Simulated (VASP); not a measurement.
# Li5Ru2 (P6/mmm) in VASP: single point with PBE

Aim: the single point of Li5Ru2 with PBE.

Program: VASP 6.6.1. These are calculated values, not measurements. Logs are shortened: lines on timing, memory, paths and dates and some standing lists are left out, and cuts for length are marked.

### 1 The cell of the first run

The structure is hexagonal, space group P6/mmm (No. 191). The conventional cell has a = 3.424 Å, b = 3.424 Å, c = 8.067 Å, α = 90.00°, β = 90.00°, γ = 120.00°. Li (site symmetry 3m) has 3 Li at 1.98 Å as nearest neighbours. Li (site symmetry 6/mmm) has 6 Ru at 1.98 Å as nearest neighbours. Ru (site symmetry -6m2) is surrounded by 3 Li at 1.98 Å and 3 Ru at 1.98 Å.

The cell was built by a generator and needn't be a form met in nature.

### 2 Single point, PBE (random cell by space group and Wyckoff sites (P6/mmm, No. 191))

File INCAR:

```
SYSTEM = Li5Ru2
ALGO = Normal
EDIFF = 1E-7
ENCUT = 520
GGA = PE
ISIF = 2
ISMEAR = 0
LASPH = .TRUE.
LCHARG = .FALSE.
LREAL = .FALSE.
LWAVE = .FALSE.
NBANDS = 30
NELM = 80
PREC = Accurate
SIGMA = 0.1
```

File KPOINTS:

```
k-points
0
G
  6 6 2
  0 0 0
```

File POSCAR:

```
Li5Ru2
1.0
    3.4239495200      0.0000000000      0.0000000000
   -1.7119747600      2.9652272700      0.0000000000
    0.0000000000      0.0000000000      8.0669143500
Li Ru
5 2
Direct
    0.3333333300      0.6666666700      0.3275024500
    0.6666666700      0.3333333300      0.3275024500
    0.6666666700      0.3333333300      0.6724975500
    0.3333333300      0.6666666700      0.6724975500
    0.0000000000      0.0000000000      0.0000000000
    0.3333333300      0.6666666700      0.0000000000
    0.6666666700      0.3333333300      0.0000000000
```

Potentials or basis: VASP PAW PBE potentials, release 64 (Li_sv, Ru_pv).

Launch:

```sh
$ cat potpaw_PBE.64/Li_sv/POTCAR potpaw_PBE.64/Ru_pv/POTCAR > POTCAR
$ mpirun -np 1 vasp_std > vasp.out
```

OUTCAR:

```text
SYSTEM = Li5Ru2
   EDIFF = 1E-7
   ENCUT = 520
   GGA = PE
   ISIF = 2
   ISMEAR = 0
   LASPH = .TRUE.
   LREAL = .FALSE.
   NELM = 80
   PREC = Accurate

 ion  position               nearest neighbor table
   1  0.333  0.667  0.328-   2 1.98   2 1.98   2 1.98   6 2.64
   2  0.667  0.333  0.328-   1 1.98   1 1.98   1 1.98   7 2.64
   3  0.667  0.333  0.672-   4 1.98   4 1.98   4 1.98   7 2.64
   4  0.333  0.667  0.672-   3 1.98   3 1.98   3 1.98   6 2.64
   5  0.000  0.000  0.000-   6 1.98   7 1.98   7 1.98   6 1.98   7 1.98   6 1.98
   6  0.333  0.667  0.000-   5 1.98   7 1.98   7 1.98   5 1.98   5 1.98   7 1.98   1 2.64   4 2.64

   7  0.667  0.333  0.000-   5 1.98   6 1.98   6 1.98   5 1.98   5 1.98   6 1.98   2 2.64   3 2.64

  LATTYP: Found a hexagonal cell.
 ALAT       =     3.4239495200
 C/A-ratio  =     2.3560260754

  Lattice vectors:

 A1 = (   3.4239495200,   0.0000000000,   0.0000000000)
 A2 = (  -1.7119747600,   2.9652272700,   0.0000000000)
 A3 = (   0.0000000000,   0.0000000000,   8.0669143500)

Analysis of symmetry for initial positions (statically):
=====================================================================
 Subroutine PRICEL returns:
 Original cell was already a primitive cell.

 Routine SETGRP: Setting up the symmetry group for a
 hexagonal supercell.

 Subroutine GETGRP returns: Found 24 space group operations
 (whereof 24 operations were pure point group operations)
 out of a pool of 24 trial point group operations.

The static configuration has the point symmetry D_6h.

Analysis of symmetry for dynamics (positions and initial velocities):
=====================================================================
 Subroutine PRICEL returns:
 Original cell was already a primitive cell.

 Routine SETGRP: Setting up the symmetry group for a
 hexagonal supercell.

 Subroutine GETGRP returns: Found 24 space group operations
 (whereof 24 operations were pure point group operations)
 out of a pool of 24 trial point group operations.

The dynamic configuration has the point symmetry D_6h.

 Subroutine INISYM returns: Found 24 space group operations
 (whereof 24 operations are pure point group operations),
 and found     1 'primitive' translations

----------------------------------------------------------------------------------------

[... 94 lines left out ...]
   NSW    =      0    number of steps for IOM
   IBRION =     -1    ionic relax: 0-MD 1-quasi-New 2-CG
   NFREE  =      0    steps in history (QN), initial steepest desc. (CG)
   ISIF   =      2    stress and relaxation
   ISYM   =      2    0-nonsym 1-usesym 2-fastsym
   POTIM  = 0.5000    time-step for ionic-motion
   TEBEG  =    0.0;   TEEND  =   0.0 temperature during run
   PSTRESS=    0.0 pullay stress
   NELECT =      43.0000    total number of electrons
   NUPDOWN=      -1.0000    fix difference up-down
   EMIN   =  10.00;   EMAX   =-10.00  energy-range for DOS
   EFERMI =   0.00;   METHOD = LEGACY
   ISMEAR =     0;   SIGMA  =   0.10  broadening in eV -4-tet -1-fermi 0-gaus
   EFERMI_NEDOS =   21; number of points for ismear=-14 and -15
   IALGO  =     38    algorithm
   IMIX   =      4    mixing-type and parameters
     AMIX     =   0.40;   BMIX     =  1.00
     AMIX_MAG =   1.60;   BMIX_MAG =  1.00
  volume/ion in A,a.u.               =      11.70        78.96
  Fermi-wavevector in a.u.,A,eV,Ry     =   1.320687  2.495737 23.731491  1.744215
  Thomas-Fermi vector in A             =   2.450496
   LORBIT       =      0    0 simple, 1 ext, 2 COOP (PROOUT), +10 PAW based schemes
   GGA     = PE    functional components
   LHFCALC =     F    Hartree Fock is set to
   AEXX    =    0.0000 exact exchange contribution
   IVDW    =     0    specifies the selected vdW correction
   LEPSILON=     F    determine dielectric tensor
   LRPA    =     F    only Hartree local field effects (RPA)
 non-spin polarized calculation
 Gauss-broadening in eV      SIGMA  =   0.10
  energy-cutoff  :      520.00
  volume of cell :       81.90
 maximum number of plane-waves:      2237
 NGX is ok and might be reduce to    28
   NGX = 13   NGY = 13   NGZ = 29

 number of electron      43.0000007 magnetization

 Free energy of the ion-electron system (eV)
  ---------------------------------------------------
  ext. energy  EPLUGINS =         0.00000000
  ---------------------------------------------------
  free energy    TOTEN  =       -10.19928993 eV

  energy without entropy =      -10.16204479  energy(sigma->0) =      -10.18066736

 E-fermi :   7.0421     XC(G=0): -10.1849

 val. band max:        7.0308051042   @ k =   0.1667  -0.0000   0.0000
 cond. band min:       7.0629037267   @ k =   0.1667  -0.0000   0.5000
 fundamental gap:      0.0320986225
 Fermi energy:         7.0420664881

 k-point     1 :       0.0000    0.0000    0.0000
  band No.  band energies     occupation
      1     -41.2293      2.00000
      2     -41.2192      2.00000
      3     -40.7048      2.00000
      4     -40.6990      2.00000
      5     -40.6024      2.00000
      6     -39.8829      2.00000
[... 451 lines left out ...]
     29      11.9852      0.00000
     30      12.0429      0.00000

------------------------ aborting loop because EDIFF is reached ----------------------------------------

  FORCE on cell =-STRESS in cart. coord.  units (eV):
  Direction    XX          YY          ZZ          XY          YZ          ZX
  --------------------------------------------------------------------------------------
  -------------------------------------------------------------------------------------
  Total       74.6584942     74.6584944     -3.5714947      0.0000000      0.0000000      0.0000000
  in kB     1460.4847412   1460.4847455    -69.8663093      0.0000000      0.0000000      0.0000000
  external PRESSURE =     950.3677258 kB  Pullay stress =       0.0000000 kB

 VOLUME and BASIS-vectors are now :
 -----------------------------------------------------------------------------
  energy-cutoff  :      520.00
  volume of cell :       81.90
      direct lattice vectors                 reciprocal lattice vectors
     3.423949520  0.000000000  0.000000000     0.292060381  0.168621139  0.000000000
    -1.711974760  2.965227270  0.000000000     0.000000000  0.337242278  0.000000000
     0.000000000  0.000000000  8.066914350     0.000000000  0.000000000  0.123963136

 POSITION                                       TOTAL-FORCE (eV/Angst)
 -----------------------------------------------------------------------------------
     -0.00000      1.97682      2.64193        -0.000000      0.000000     -0.030698
      1.71197      0.98841      2.64193         0.000000     -0.000000     -0.030698
      1.71197      0.98841      5.42498        -0.000000      0.000000      0.030698
     -0.00000      1.97682      5.42498        -0.000000      0.000000      0.030698
      0.00000      0.00000      0.00000        -0.000000      0.000000      0.000000
     -0.00000      1.97682      0.00000        -0.000000      0.000000      0.000000
      1.71197      0.98841      0.00000         0.000000     -0.000000      0.000000
 -----------------------------------------------------------------------------------
    total drift:                                0.000000      0.000000     -0.000000

  FREE ENERGIE OF THE ION-ELECTRON SYSTEM (eV)
  ---------------------------------------------------
  free  energy   TOTEN  =       -10.1992899336 eV

  energy  without entropy=      -10.1620447866  energy(sigma->0) =      -10.18066736
```

OSZICAR:

```text
N       E                     dE             d eps       ncg     rms          rms(c)
DAV:   1     0.461602783688E+03    0.46160E+03   -0.22978E+04   856   0.157E+03
DAV:   2     0.218122520138E+02   -0.43979E+03   -0.42545E+03   894   0.465E+02
DAV:   3    -0.809361765318E+01   -0.29906E+02   -0.29413E+02  1402   0.978E+01
[... 11 lines left out ...]
DAV:  15    -0.101992885399E+02    0.28051E-05   -0.49080E-05  1068   0.433E-02    0.761E-03
DAV:  16    -0.101992888656E+02   -0.32569E-06   -0.18002E-06  1124   0.762E-03    0.691E-03
DAV:  17    -0.101992894733E+02   -0.60772E-06   -0.19734E-06  1054   0.574E-03    0.232E-03
DAV:  18    -0.101992898774E+02   -0.40410E-06   -0.31075E-07   914   0.322E-03    0.110E-03
DAV:  19    -0.101992899336E+02   -0.56212E-07   -0.23957E-08   480   0.952E-04
   1 F= -.10199290E+02 E0= -.10180667E+02  d E =-.372451E-01
```

stdout:

```text
POSCAR found type information on POSCAR LiRu
 POSCAR found :  2 types and       7 ions
 scaLAPACK will be used
 LDA part: xc-table for (Slater+PW92), standard interpolation
 POSCAR, INCAR and KPOINTS ok, starting setup
 FFT: planning ... GRIDC
 FFT: planning ... GRID_SOFT
 FFT: planning ... GRID
 WAVECAR not read
 entering main loop
```

It took 33 s on 1 thread of Intel Xeon 6975P-C (Granite Rapids), shared host; peak memory 0.21 GiB.

Results:

```
Free energy            : -10.1993 eV
Largest force          : 0.031 eV/Å
Band gap on the k mesh : none (metal or under the smearing width)
```

Forces on the atoms (eV/Å):
```
Li   0.000  0.000 -0.031
Li   0.000  0.000 -0.031
Li   0.000  0.000  0.031
Li   0.000  0.000  0.031
Li   0.000  0.000  0.000
Ru   0.000  0.000  0.000
Ru   0.000  0.000  0.000
```

Caveat: the k mesh is coarse (spacing up to 0.39 Å⁻¹), so the values aren't converged; the cutoff is under 1.25 times the usual one of these potentials, so pressure, stress and relaxed cells hold a basis-set (Pulay) error; the pressure on the cell as given is tens of GPa.
